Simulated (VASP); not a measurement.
Here is the system:

```
CdSe
1.0
    2.19032    -3.79375     0.00000
    2.19032     3.79375     0.00000
    0.00000     0.00000     7.14530
Cd Se
2 2
Direct
  0.66667   0.33333   0.50004
  0.33333   0.66667   0.00004
  0.66667   0.33333   0.87596
  0.37899   0.71232   0.37596
```

All values below come from PBE GGA, VASP's PBE PAW potentials (set 64) (plane waves; VASP). Settings: 480 eV cut-off, 6×6×4 Γ-centred mesh, Gaussian smearing of 0.050 eV, potentials Cd Se.

### Question
Which forces act on the atoms, in eV/Å?

### Answer

```csv
atom,Fx,Fy,Fz
Cd1,0.892,0.265,0.153
Cd2,0.023,0.002,0.022
Se3,0.077,0.009,0.007
Se4,-0.991,-0.276,-0.182
```

### Question
Give the stress tensor in GPa (positive for a compressed cell).

### Answer

```
1.04  1.57  0.92
1.57  0.61  0.31
0.92  0.31  0.46
```
The pressure is its mean diagonal, 0.70 GPa.

The compound is CdSe in the wurtzite structure. This cell was strained or had an atom moved on purpose.
